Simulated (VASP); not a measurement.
These are modified Becke-Johnson potential (mBJ) with spin-orbit coupling, VASP's PBE PAW potentials (set 64) (plane waves; VASP) values and carry that method's errors.

VASP input:

File KPOINTS_OPT:
```
k-points along high-symmetry lines
11
Line-mode
Reciprocal
  0.000000   0.000000   0.000000 ! GAMMA
 -0.500000  -0.500000   0.000000 ! X

 -0.500000  -0.500000   0.000000 ! X
 -0.375000  -0.375000   0.250000 ! U

 -0.375000   0.000000   0.375000 ! K
  0.000000   0.000000   0.000000 ! GAMMA

  0.000000   0.000000   0.000000 ! GAMMA
  0.000000   0.000000   0.500000 ! L

  0.000000   0.000000   0.500000 ! L
 -0.500000  -0.250000   0.250000 ! W

 -0.500000  -0.250000   0.250000 ! W
 -0.500000  -0.500000   0.000000 ! X
```

### KPOINTS
```
Automatic mesh
0
Gamma
6 6 6
0 0 0
```

File POSCAR:
```
GaP
1
    0.0000000000     2.7514440795     2.7514440795
    2.7514440795     0.0000000000     2.7514440795
    2.7514440795     2.7514440795     0.0000000000
Ga P
1 1
Direct
  0.0000000000   0.0000000000   0.0000000000
  0.2500000000   0.2500000000   0.2500000000
```

### INCAR
```
SYSTEM = GaP
PREC = Accurate; ENCUT = 350; LREAL = .FALSE.
LASPH = .TRUE.
EDIFF = 1E-6; NELM = 200; ALGO = Normal
LMAXMIX = 4; LMIXTAU = .TRUE.
ISMEAR = 0; SIGMA = 0.05
METAGGA = MBJ; GGA_COMPAT = .FALSE.
MAGMOM = 6*0; LSORBIT = .TRUE.
ISIF = 0
LWAVE = .FALSE.; LCHARG = .FALSE.
```

POTCAR, in this order: Ga_d P (PBE.64 set). Program: vasp_ncl. Read from the step before: WAVECAR.

Output of the run:

**OSZICAR**
```
       N       E                     dE             d eps       ncg     rms          rms(c)
DAV:   1     0.130557538709E+03    0.13056E+03   -0.19736E+00  1436   0.239E+01    0.138E+00
DAV:   2     0.130441771437E+03   -0.11577E+00   -0.14523E+00  1182   0.117E+01    0.327E+00
DAV:   3     0.130538976269E+03    0.97205E-01   -0.73116E-02  1338   0.297E+00    0.276E+00
DAV:   4     0.131010336212E+03    0.47136E+00   -0.60925E-02  1488   0.324E+00    0.177E+00
DAV:   5     0.131306621041E+03    0.29628E+00   -0.35567E-02  1180   0.164E+00    0.104E+00
DAV:   6     0.131479783315E+03    0.17316E+00   -0.13013E-02  1164   0.812E-01    0.498E-01
DAV:   7     0.131556911415E+03    0.77128E-01   -0.23685E-03  1392   0.342E-01    0.287E-01
DAV:   8     0.131550315590E+03   -0.65958E-02   -0.27913E-03  1150   0.470E-01    0.117E-01
DAV:   9     0.131518279865E+03   -0.32036E-01   -0.13241E-03  1166   0.475E-01    0.243E-02
DAV:  10     0.131529244985E+03    0.10965E-01   -0.10929E-04  1192   0.124E-01    0.267E-02
DAV:  11     0.131533596793E+03    0.43518E-02   -0.31083E-05  1200   0.879E-02    0.225E-02
DAV:  12     0.131532157211E+03   -0.14396E-02   -0.41748E-05  1164   0.746E-02    0.216E-02
DAV:  13     0.131530899340E+03   -0.12579E-02   -0.20900E-05  1234   0.528E-02    0.250E-02
DAV:  14     0.131530711009E+03   -0.18833E-03   -0.19452E-06  1128   0.134E-02    0.215E-02
DAV:  15     0.131530197442E+03   -0.51357E-03   -0.70004E-06  1004   0.193E-02    0.240E-03
DAV:  16     0.131529908205E+03   -0.28924E-03   -0.62071E-07   896   0.118E-02    0.137E-03
DAV:  17     0.131530125329E+03    0.21712E-03   -0.11964E-07   614   0.454E-03    0.137E-03
DAV:  18     0.131529863701E+03   -0.26163E-03   -0.45683E-08   586   0.297E-03    0.100E-03
DAV:  19     0.131529631965E+03   -0.23174E-03   -0.98274E-08   604   0.295E-03    0.372E-04
DAV:  20     0.131529580172E+03   -0.51793E-04   -0.24946E-08   586   0.152E-03    0.611E-04
DAV:  21     0.131529554799E+03   -0.25372E-04   -0.77707E-09   578   0.804E-04    0.536E-04
DAV:  22     0.131529532048E+03   -0.22751E-04   -0.30680E-09   578   0.560E-04    0.231E-04
DAV:  23     0.131529531229E+03   -0.81911E-06   -0.15119E-09   578   0.453E-04
   1 F= 0.13152953E+03 E0= 0.13152953E+03  d E =-.718478E-13  mag=     0.0000    -0.0000     0.0000
       N       E                     dE             ncg
       N       E                     dE             ncg
       N       E                     dE             ncg
```

### OUTCAR
```
------------------------ aborting loop because EDIFF is reached ----------------------------------------
  volume of cell :       41.66
      direct lattice vectors                 reciprocal lattice vectors
     0.000000000  2.751444080  2.751444080    -0.181722756  0.181722756  0.181722756
     2.751444080  0.000000000  2.751444080     0.181722756 -0.181722756  0.181722756
     2.751444080  2.751444080  0.000000000     0.181722756  0.181722756 -0.181722756
  FREE ENERGIE OF THE ION-ELECTRON SYSTEM (eV)
  ---------------------------------------------------
  free  energy   TOTEN  =       131.5295312290 eV

  energy  without entropy=      131.5295312290  energy(sigma->0) =      131.52953123

     CMBJ =    1.0000

     CMBJA=   -0.0120

     CMBJB=    1.0230

     CMBJE=    0.5000

    CMBJ =    1.2181

 Ion:    1  E_soc:     -0.0106921

 Ion:    2  E_soc:     -0.0008655
```
(Selected blocks of OUTCAR.)

File OUTCAR:
```
 val. band max:        4.2551958873   @ k =   0.0000   0.0000   0.0000

 cond. band min:       6.7295789314   @ k =   0.5000   0.5000   0.0000


 Fermi energy:         4.4897899559

 k-point     1 :       0.0000    0.0000    0.0000
  band No.  band energies     occupation
      1     -10.5936      1.00000
      2     -10.5936      1.00000
      3     -10.5935      1.00000
      4     -10.5935      1.00000
      5     -10.1818      1.00000
      6     -10.1818      1.00000
      7     -10.0885      1.00000
      8     -10.0885      1.00000
      9     -10.0885      1.00000
     10     -10.0885      1.00000
     11      -7.8046      1.00000
     12      -7.8046      1.00000
     13       4.1793      1.00000
     14       4.1793      1.00000
     15       4.2552      1.00000
     16       4.2552      1.00000
     17       4.2552      1.00000
     18       4.2552      1.00000
     19       6.9527      0.00000
     20       6.9527      0.00000
     21       8.7401      0.00000
     22       8.7401      0.00000
     23       8.9030      0.00000
     24       8.9030      0.00000
     25       8.9030      0.00000
     26       8.9030      0.00000

 k-point     2 :       0.1667    0.0000    0.0000
  band No.  band energies     occupation
      1     -10.5979      1.00000
      2     -10.5979      1.00000
      3     -10.5941      1.00000
      4     -10.5887      1.00000
      5     -10.1836      1.00000
      6     -10.1836      1.00000
      7     -10.0949      1.00000
      8     -10.0949      1.00000
      9     -10.0866      1.00000
     10     -10.0805      1.00000
     11      -7.4679      1.00000
     12      -7.4679      1.00000
     13       2.1422      1.00000
     14       2.1422      1.00000
     15       3.8839      1.00000
     16       3.8839      1.00000
     17       3.9365      1.00000
     18       3.9404      1.00000
     19       7.4655      0.00000
     20       7.4655      0.00000
     21       9.3078      0.00000
     22       9.3078      0.00000
...
```

mBJ is a potential without an energy functional, so only the levels count. The band edges printed above are those of the 6×6×6 mesh. Along the band path the conduction band minimum lies lower, at 6.6775 eV, 0.80 of the way from Γ to X, which makes the indirect gap 2.42 eV.

The compound is GaP in the zinc blende structure. It was relaxed first. The cell's shape comes from a PBE relaxation.
